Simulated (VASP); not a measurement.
# Ir in VASP: electric field gradients with PBE

Aim: the electric field gradients of Ir with PBE.

Program: VASP 6.6.1. These are calculated values, not measurements. Logs are shortened: lines on timing, memory, paths and dates and some standing lists are left out, and cuts for length are marked.

## (1) The cell of the first run

The cell holds a slab with vacuum, 7 atoms: a = 2.709 Å, b = 2.709 Å, c = 25.494 Å, α = 90.00°, β = 90.00°, γ = 90.00°.

## (2) Electric field gradients, PBE

INCAR

```
SYSTEM = Ir
PREC = Accurate ; ENCUT = 520
EDIFF = 1E-8 ; ISMEAR = -1
SIGMA = 0.05 ; LREAL = .FALSE.
LASPH = .TRUE. ; NELM = 60
ALGO = Normal ; ISIF = 2
LWAVE = .FALSE. ; LCHARG = .FALSE.
GGA = PE ; LEFG = .TRUE.
NBANDS = 40
```

KPOINTS

```
regular mesh
0
G
  16 16 1
  0 0 0
```

POSCAR

```
Ir
1.0
    2.7090675001      0.0000000000      0.0000000000
    0.0000000000      2.7090675001      0.0000000000
    0.0000000000      0.0000000000     25.4936000000
Ir
7
Direct
    0.0000000000      0.0000000000      0.7251602389
    0.5000000000      0.5000000000      0.6524863754
    0.0000000000      0.0000000000      0.5751404270
    0.5000000000      0.5000000000      0.5000000000
    0.0000000000      0.0000000000      0.4248595730
    0.5000000000      0.5000000000      0.3475136246
    0.0000000000      0.0000000000      0.2748397611
```

Potentials or basis: VASP PAW PBE potentials, release 64 (Ir).

Run with:

```bash
> cat potpaw_PBE.64/Ir/POTCAR > POTCAR
> mpirun -np 1 vasp_std > vasp.out
```

OUTCAR:

```text
SYSTEM = Ir
   PREC = Accurate
   ENCUT = 520
   EDIFF = 1E-8
   ISMEAR = -1
   LREAL = .FALSE.
   LASPH = .TRUE.
   NELM = 60
   ISIF = 2
   GGA = PE

 ion  position               nearest neighbor table
   1  0.000  0.000  0.725-   2 2.66   2 2.66   2 2.66   2 2.66
   2  0.500  0.500  0.652-   1 2.66   1 2.66   1 2.66   1 2.66   3 2.75   3 2.75   3 2.75   3 2.75

   3  0.000  0.000  0.575-   4 2.71   4 2.71   4 2.71   4 2.71   2 2.75   2 2.75   2 2.75   2 2.75

   4  0.500  0.500  0.500-   3 2.71   5 2.71   3 2.71   5 2.71   3 2.71   5 2.71   3 2.71   5 2.71

   5  0.000  0.000  0.425-   4 2.71   4 2.71   4 2.71   4 2.71   6 2.75   6 2.75   6 2.75   6 2.75

   6  0.500  0.500  0.348-   7 2.66   7 2.66   7 2.66   7 2.66   5 2.75   5 2.75   5 2.75   5 2.75

   7  0.000  0.000  0.275-   6 2.66   6 2.66   6 2.66   6 2.66

  LATTYP: Found a simple tetragonal cell.
 ALAT       =     2.7090675001
 C/A-ratio  =     9.4104705767

  Lattice vectors:

 A1 = (   2.7090675001,   0.0000000000,   0.0000000000)
 A2 = (   0.0000000000,   2.7090675001,   0.0000000000)
 A3 = (   0.0000000000,   0.0000000000,  25.4936000000)

Analysis of symmetry for initial positions (statically):
=====================================================================
 Subroutine PRICEL returns:
 Original cell was already a primitive cell.

 Routine SETGRP: Setting up the symmetry group for a
 simple tetragonal supercell.

 Subroutine GETGRP returns: Found 16 space group operations
 (whereof 16 operations were pure point group operations)
 out of a pool of 16 trial point group operations.

The static configuration has the point symmetry D_4h.

Analysis of symmetry for dynamics (positions and initial velocities):
=====================================================================
 Subroutine PRICEL returns:
 Original cell was already a primitive cell.

 Routine SETGRP: Setting up the symmetry group for a
 simple tetragonal supercell.

 Subroutine GETGRP returns: Found 16 space group operations
 (whereof 16 operations were pure point group operations)
 out of a pool of 16 trial point group operations.

The dynamic configuration has the point symmetry D_4h.

 Subroutine INISYM returns: Found 16 space group operations
 (whereof 16 operations are pure point group operations),
 and found     1 'primitive' translations

----------------------------------------------------------------------------------------

                                     Primitive cell

  volume of cell :     187.0987

  direct lattice vectors                    reciprocal lattice vectors
     2.709067500  0.000000000  0.000000000     0.369130706  0.000000000  0.000000000
     0.000000000  2.709067500  0.000000000     0.000000000  0.369130706  0.000000000
     0.000000000  0.000000000 25.493600000     0.000000000  0.000000000  0.039225531

  length of vectors
     2.709067500  2.709067500 25.493600000     0.369130706  0.369130706  0.039225531

  position of ions in fractional coordinates (direct lattice)
     0.000000000  0.000000000  0.725160239
     0.500000000  0.500000000  0.652486375
     0.000000000  0.000000000  0.575140427
     0.500000000  0.500000000  0.500000000
     0.000000000  0.000000000  0.424859573
     0.500000000  0.500000000  0.347513625
     0.000000000  0.000000000  0.274839761

  ion indices of the primitive-cell ions
   primitive index   ion index
                 1           1
                 2           2
                 3           3
                 4           4
                 5           5
                 6           6
                 7           7

----------------------------------------------------------------------------------------

 KPOINTS: regular mesh
[... 60 lines left out ...]
   ISTART =      0    job   : 0-new  1-cont  2-samecut
   ICHARG =      2    charge: 1-file 2-atom 10-const
   ISPIN  =      1    spin polarized calculation?
   LNONCOLLINEAR =      F non collinear calculations
   LSORBIT =      F    spin-orbit coupling
   LASPH  =      T    aspherical Exc in radial PAW
   ENCUT  =  520.0 eV  38.22 Ry    6.18 a.u.   5.04  5.04 47.40*2*pi/ulx,y,z
   NELM   =     60;   NELMIN=  2; NELMDL= -5     # of ELM steps
   EDIFF  = 0.1E-07   stopping-criterion for ELM
   LREAL  =      F    real-space projection
   EDIFFG = 0.1E-06   stopping-criterion for IOM
   NSW    =      0    number of steps for IOM
   IBRION =     -1    ionic relax: 0-MD 1-quasi-New 2-CG
   NFREE  =      0    steps in history (QN), initial steepest desc. (CG)
   ISIF   =      2    stress and relaxation
   ISYM   =      2    0-nonsym 1-usesym 2-fastsym
   POTIM  = 0.5000    time-step for ionic-motion
   TEBEG  =    0.0;   TEEND  =   0.0 temperature during run
   PSTRESS=    0.0 pullay stress
   NELECT =      63.0000    total number of electrons
   NUPDOWN=      -1.0000    fix difference up-down
   EMIN   =  10.00;   EMAX   =-10.00  energy-range for DOS
   EFERMI =   0.00;   METHOD = LEGACY
   ISMEAR =    -1;   SIGMA  =   0.05  broadening in eV -4-tet -1-fermi 0-gaus
   EFERMI_NEDOS =   21; number of points for ismear=-14 and -15
   IALGO  =     38    algorithm
   IMIX   =      4    mixing-type and parameters
     AMIX     =   0.40;   BMIX     =  1.00
     AMIX_MAG =   1.60;   BMIX_MAG =  1.00
  volume/ion in A,a.u.               =      26.73       180.37
  Fermi-wavevector in a.u.,A,eV,Ry     =   1.138933  2.152271 17.649039  1.297168
  Thomas-Fermi vector in A             =   2.275637
   LORBIT       =      0    0 simple, 1 ext, 2 COOP (PROOUT), +10 PAW based schemes
   GGA     = PE    functional components
   LHFCALC =     F    Hartree Fock is set to
   AEXX    =    0.0000 exact exchange contribution
   IVDW    =     0    specifies the selected vdW correction
   LEPSILON=     F    determine dielectric tensor
   LRPA    =     F    only Hartree local field effects (RPA)
 non-spin polarized calculation
  energy-cutoff  :      520.00
  volume of cell :      187.10
 maximum number of plane-waves:      5086
   NGX = 11   NGY = 11   NGZ = 95

 number of electron      62.9999990 magnetization

 Free energy of the ion-electron system (eV)
  ---------------------------------------------------
  ext. energy  EPLUGINS =         0.00000000
  ---------------------------------------------------
  free energy    TOTEN  =       -59.28351837 eV

  energy without entropy =      -59.21446847  energy(sigma->0) =      -59.24899342

 E-fermi :   2.8412     XC(G=0):  -8.1975

 val. band max:        2.8406604338   @ k =   0.1875   0.0625   0.0000
 cond. band min:       2.8426066036   @ k =   0.3125   0.2500   0.0000
 fundamental gap:      0.0019461698
 Fermi energy:         2.8412280040

 k-point     1 :       0.0000    0.0000    0.0000
  band No.  band energies     occupation
      1      -7.9637      2.00000
      2      -7.1620      2.00000
      3      -6.1053      2.00000
      4      -4.9672      2.00000
      5      -4.9268      2.00000
      6      -4.3414      2.00000
[... 1021 lines left out ...]
     39       5.7212      0.00000
     40       5.7826      0.00000

 [... further k-points ...]
[... 5 lines left out ...]
  --------------------------------------------------------------------------------------
  -------------------------------------------------------------------------------------
  Total        1.8608754      1.8608754      2.3452250      0.0000000     -0.0000000     -0.0000000
  in kB       15.9351830     15.9351830     20.0828003      0.0000000     -0.0000000     -0.0000000
  external PRESSURE =      17.3177221 kB  Pullay stress =       0.0000000 kB

 VOLUME and BASIS-vectors are now :
 -----------------------------------------------------------------------------
  energy-cutoff  :      520.00
  volume of cell :      187.10
      direct lattice vectors                 reciprocal lattice vectors
     2.709067500  0.000000000  0.000000000     0.369130706  0.000000000  0.000000000
     0.000000000  2.709067500  0.000000000     0.000000000  0.369130706  0.000000000
     0.000000000  0.000000000 25.493600000     0.000000000  0.000000000  0.039225531

 POSITION                                       TOTAL-FORCE (eV/Angst)
 -----------------------------------------------------------------------------------
      0.00000      0.00000     18.48695         0.000000      0.000000      0.067062
      1.35453      1.35453     16.63423        -0.000000      0.000000     -0.031494
      0.00000      0.00000     14.66240        -0.000000      0.000000      0.490806
      1.35453      1.35453     12.74680        -0.000000      0.000000     -0.000000
      0.00000      0.00000     10.83120        -0.000000      0.000000     -0.490806
      1.35453      1.35453      8.85937         0.000000     -0.000000      0.031494
      0.00000      0.00000      7.00665        -0.000000      0.000000     -0.067062
 -----------------------------------------------------------------------------------
    total drift:                                0.000000      0.000000      0.000000

  FREE ENERGIE OF THE ION-ELECTRON SYSTEM (eV)
  ---------------------------------------------------
  free  energy   TOTEN  =       -59.2835183690 eV

  energy  without entropy=      -59.2144684745  energy(sigma->0) =      -59.24899342

 Electric field gradients (V/A^2)
---------------------------------------------------------------------
 ion       V_xx      V_yy      V_zz      V_xy      V_xz      V_yz
---------------------------------------------------------------------
   1     -93.166   -93.166   186.331     0.000    -0.000    -0.000
   2      13.183    13.183   -26.367     0.000     0.000     0.000
   3      -7.254    -7.254    14.508    -0.000     0.000    -0.000
   4       2.964     2.964    -5.927    -0.000     0.000    -0.000
   5      -7.254    -7.254    14.508     0.000    -0.000    -0.000
   6      13.183    13.183   -26.367     0.000     0.000     0.000
   7     -93.166   -93.166   186.331    -0.000     0.000    -0.000
---------------------------------------------------------------------

 Electric field gradients after diagonalization (V/A^2)
 (convention: |V_zz| > |V_xx| > |V_yy|)
----------------------------------------------------------------------
 ion       V_xx      V_yy      V_zz     asymmetry (V_yy - V_xx)/ V_zz
----------------------------------------------------------------------
   1     -93.166   -93.166   186.331       0.000
   2      13.183    13.183   -26.367       0.000
   3      -7.254    -7.254    14.508       0.000
   4       2.964     2.964    -5.927       0.000
   5      -7.254    -7.254    14.508       0.000
   6      13.183    13.183   -26.367       0.000
   7     -93.166   -93.166   186.331       0.000
----------------------------------------------------------------------

           NMR quadrupolar parameters

 Cq : quadrupolar parameter    Cq=e*Q*V_zz/h
 eta: asymmetry parameters     (V_yy - V_xx)/ V_zz
 Q  : nuclear electric quadrupole moment in mb (millibarn)
----------------------------------------------------------------------
 ion       Cq(MHz)       eta       Q (mb)
----------------------------------------------------------------------
   1       0.451       0.000       1.000
   2      -0.064       0.000       1.000
   3       0.035       0.000       1.000
   4      -0.014       0.000       1.000
   5       0.035       0.000       1.000
   6      -0.064       0.000       1.000
   7       0.451       0.000       1.000
----------------------------------------------------------------------
```

Run time: 17 min. Hardware: 1 thread of Intel Xeon Platinum 8375C at 2.90GHz (Ice Lake), shared host; peak memory 0.4 GiB.

Results:

```yaml
Free_energy: -59.2835 eV
Largest_force: 0.491 eV/Å
Band_gap_on_the_k_mesh: zero (an odd number of electrons rules out a gap without spin polarisation)
Largest_electric_field_gradient_by_atom: Ir +186.3, -26.4, +14.5, -5.9 (each value once) V/Å²
```

Forces in eV/Å, atoms in the order of the input:
```
Ir   0.000  0.000  0.067
Ir   0.000  0.000 -0.031
Ir   0.000  0.000  0.491
Ir   0.000  0.000  0.000
Ir   0.000  0.000 -0.491
Ir   0.000  0.000  0.031
Ir   0.000  0.000 -0.067
```

Electric field gradients, principal values (V/Å²):
```tsv
atom	least	middle	greatest (by size)
1 Ir	-93.166	-93.166	186.331
2 Ir	13.183	13.183	-26.367
3 Ir	-7.254	-7.254	14.508
4 Ir	2.964	2.964	-5.927
5 Ir	-7.254	-7.254	14.508
6 Ir	13.183	13.183	-26.367
7 Ir	-93.166	-93.166	186.331
```

Caveat: without QUAD_EFG the Cq values of the log hold for a quadrupole moment of 1 mb, not for the nuclei; spin-orbit coupling is left out, which moves the levels of the heavy elements.
